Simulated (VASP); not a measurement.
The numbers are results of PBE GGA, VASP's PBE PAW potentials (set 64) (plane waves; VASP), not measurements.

Input for VASP

### POSCAR
```
C14Si2
1
    0.0000000000     3.8285350342     3.8285350342
    3.8285350342     0.0000000000     3.8285350342
    3.8116241063     3.8116241063     0.0169109278
C Si
14 2
Direct
  0.0296392293   0.9875355772   0.9952896164
  0.1374644228   0.0953607707   0.1297103836
  0.0059955233   0.9921908915   0.4958180619
  0.1328091085   0.1190044767   0.6291819381
  0.1374644228   0.6374644228   0.1297103836
  0.0059955233   0.5059955233   0.4958180619
  0.1341499233   0.6341499233   0.5975502299
  0.4875355772   0.9875355772   0.9952896164
  0.4908500767   0.9908500767   0.5274497701
  0.6190044767   0.1190044767   0.6291819381
  0.4875355772   0.5296392293   0.9952896164
  0.5953607707   0.6374644228   0.1297103836
  0.4921908915   0.5059955233   0.4958180619
  0.6190044767   0.6328091085   0.6291819381
  0.9995270445   0.4995270445   0.0014188665
  0.6254729555   0.1254729555   0.1235811335
```

**INCAR**
```
SYSTEM = C14Si2
PREC = Accurate
ENCUT = 500
EDIFF = 1E-6
NELM = 100
ALGO = Normal
LREAL = Auto
LASPH = .TRUE.
ISMEAR = 0
SIGMA = 0.05
GGA = PE
LWAVE = .TRUE.
LCHARG = .FALSE.
```

File KPOINTS:
```
K-points
0
gamma
 4 4 4
```

POTCAR, in this order: C Si (PBE.64 set). Program: vasp_std.

The resulting files:

OUTCAR:
```
 ion  position               nearest neighbor table
   1  0.030  0.988  0.995-   2 1.55   5 1.55   4 1.61  16 1.79
   2  0.137  0.095  0.130-   1 1.55   8 1.55   3 1.61  15 1.79
   3  0.006  0.992  0.496-   7 1.58   2 1.61   4 1.71  10 1.71
   4  0.133  0.119  0.629-   9 1.58   1 1.61   3 1.71   6 1.71
   5  0.137  0.637  0.130-   1 1.55  11 1.55   6 1.61  15 1.79
   6  0.006  0.506  0.496-   7 1.58   5 1.61   4 1.71  14 1.71
   7  0.134  0.634  0.598-   6 1.58   3 1.58  13 1.58  15 1.77
   8  0.488  0.988  0.995-   2 1.55  12 1.55  10 1.61  16 1.79
   9  0.491  0.991  0.527-  10 1.58   4 1.58  14 1.58  16 1.77
  10  0.619  0.119  0.629-   9 1.58   8 1.61   3 1.71  13 1.71
  11  0.488  0.530  0.995-  12 1.55   5 1.55  14 1.61  16 1.79
  12  0.595  0.637  0.130-  11 1.55   8 1.55  13 1.61  15 1.79
  13  0.492  0.506  0.496-   7 1.58  12 1.61  14 1.71  10 1.71
  14  0.619  0.633  0.629-   9 1.58  11 1.61  13 1.71   6 1.71
  15  1.000  0.500  0.001-   7 1.77   5 1.79   2 1.79  12 1.79
  16  0.625  0.125  0.124-   9 1.77   8 1.79   1 1.79  11 1.79
  LATTYP: Found a trigonal (rhomboedric) cell.
 ALAT       =     5.3904770323
 COS(alpha) =     0.4955584502
 Subroutine PRICEL returns:
 Original cell was already a primitive cell.
 Subroutine GETGRP returns: Found 12 space group operations
The static configuration has the point symmetry C_1h.
 The point group associated with its full space group is D_3d.
...
```

**OSZICAR**
```
       N       E                     dE             d eps       ncg     rms          rms(c)
DAV:   1     0.198146628926E+03    0.19815E+03   -0.32000E+04  1066   0.144E+03
DAV:   2    -0.122555420472E+03   -0.32070E+03   -0.30388E+03  1353   0.264E+02
DAV:   3    -0.138181557116E+03   -0.15626E+02   -0.15496E+02  1332   0.577E+01
DAV:   4    -0.138478059565E+03   -0.29650E+00   -0.29569E+00  1372   0.823E+00
DAV:   5    -0.138484067596E+03   -0.60080E-02   -0.60035E-02  1332   0.117E+00    0.185E+01
DAV:   6    -0.132957771618E+03    0.55263E+01   -0.10218E+01  1284   0.147E+01    0.996E+00
DAV:   7    -0.132012441372E+03    0.94533E+00   -0.35395E+00  1364   0.885E+00    0.413E+00
DAV:   8    -0.131957676889E+03    0.54764E-01   -0.26033E-01  1436   0.250E+00    0.126E+00
DAV:   9    -0.131962513993E+03   -0.48371E-02   -0.39730E-02  1300   0.101E+00    0.316E-01
DAV:  10    -0.131962692236E+03   -0.17824E-03   -0.42540E-03  1292   0.331E-01    0.665E-02
DAV:  11    -0.131962773339E+03   -0.81103E-04   -0.37348E-04  1332   0.105E-01    0.377E-02
DAV:  12    -0.131962795443E+03   -0.22104E-04   -0.55342E-05  1300   0.373E-02    0.116E-02
DAV:  13    -0.131962799723E+03   -0.42801E-05   -0.56264E-06  1284   0.147E-02    0.470E-03
DAV:  14    -0.131962800244E+03   -0.52104E-06   -0.13362E-06   900   0.664E-03
   1 F= -.13196280E+03 E0= -.13196280E+03  d E =-.116972E-10
```

File OUTCAR:
```
------------------------ aborting loop because EDIFF is reached ----------------------------------------
  FORCE on cell =-STRESS in cart. coord.  units (eV):
  Direction    XX          YY          ZZ          XY          YZ          ZX
  --------------------------------------------------------------------------------------
  Total       -0.0402884     -0.0402884     -0.0402884      0.0118546     -0.0118546     -0.0118546
  in kB       -0.5789619     -0.5789619     -0.5789619      0.1703564     -0.1703564     -0.1703564
  external PRESSURE =      -0.5789619 kB  Pullay stress =       0.0000000 kB
  volume of cell :      111.49
      direct lattice vectors                 reciprocal lattice vectors
     0.000000000  3.828535034  3.828535034    -0.130888611  0.130307901  0.130888611
     3.828535034  0.000000000  3.828535034     0.130307901 -0.130888611  0.130888611
     3.811624106  3.811624106  0.016910928     0.131469321  0.131469321 -0.131469321
 POSITION                                       TOTAL-FORCE (eV/Angst)
 -----------------------------------------------------------------------------------
      7.57448      3.90714      3.91112        -0.001548      0.003581      0.001548
      0.85950      1.02069      0.89357        -0.003581      0.001548     -0.001548
      5.68851      1.91283      3.82998         0.002988     -0.002428      0.002428
      2.85382      2.90667      0.97472         0.002428     -0.002988     -0.002428
      2.93496      1.02069      2.96904         0.001548      0.001548      0.003581
      3.82709      1.91283      1.96856        -0.002428     -0.002428     -0.002988
      4.70550      2.79123      2.95157         0.010810      0.010810     -0.010810
      7.57448      5.66022      5.66419        -0.001548     -0.001548     -0.003581
      5.80394      3.88968      5.68166        -0.010810     -0.010810      0.010810
      2.85382      4.76809      2.83613         0.002428      0.002428      0.002988
      5.82141      5.66022      3.91112         0.003581     -0.001548      0.001548
      2.93496      2.77377      4.72211         0.001548     -0.003581     -0.001548
      3.82709      3.77424      3.82998        -0.002428      0.002988      0.002428
      4.82094      4.76809      4.80325        -0.002988      0.002428     -0.002428
      1.91786      3.83213      5.73921        -0.004541     -0.004541      0.004541
      0.95142      2.86569      2.87711         0.004541      0.004541     -0.004541
 -----------------------------------------------------------------------------------
    total drift:                                0.000000      0.000000      0.000000
  FREE ENERGIE OF THE ION-ELECTRON SYSTEM (eV)
  ---------------------------------------------------
  free  energy   TOTEN  =      -131.9628002444 eV

  energy  without entropy=     -131.9628002444  energy(sigma->0) =     -131.96280024
```
(Selected blocks of OUTCAR.)

### OUTCAR
```
 val. band max:        9.4011578249   @ k =   0.0000   0.0000   0.0000

 cond. band min:      11.9734071199   @ k =   0.2500   0.2500  -0.0000


 Fermi energy:         9.6099965605

 k-point     1 :       0.0000    0.0000    0.0000
  band No.  band energies     occupation
      1     -10.5172      2.00000
      2      -6.0171      2.00000
      3      -6.0171      2.00000
      4      -5.8368      2.00000
      5      -5.4740      2.00000
      6      -3.3190      2.00000
      7      -3.3190      2.00000
      8      -3.0031      2.00000
      9      -3.0031      2.00000
     10      -2.7720      2.00000
     11      -2.6443      2.00000
     12      -2.6041      2.00000
     13      -2.6041      2.00000
     14      -0.9223      2.00000
     15      -0.3841      2.00000
     16       3.2500      2.00000
     17       3.3356      2.00000
     18       3.3356      2.00000
     19       3.5232      2.00000
     20       3.5232      2.00000
     21       3.8734      2.00000
     22       5.7692      2.00000
     23       5.7692      2.00000
     24       6.3905      2.00000
     25       6.6156      2.00000
     26       6.6156      2.00000
     27       7.3877      2.00000
     28       7.3877      2.00000
     29       8.0153      2.00000
     30       9.3584      2.00000
     31       9.3584      2.00000
     32       9.4012      2.00000
     33      12.1668      0.00000
     34      12.1668      0.00000
     35      12.3905      0.00000
     36      12.3905      0.00000
     37      12.7825      0.00000
     38      12.9147      0.00000
     39      14.3980      0.00000
     40      14.4574      0.00000
     41      14.5034      0.00000

 k-point     2 :       0.2500    0.0000    0.0000
  band No.  band energies     occupation
      1     -10.1661      2.00000
      2      -7.2857      2.00000
      3      -5.9507      2.00000
      4      -5.8578      2.00000
      5      -5.6602      2.00000
      6      -4.5900      2.00000
      7      -3.8920      2.00000
...
```
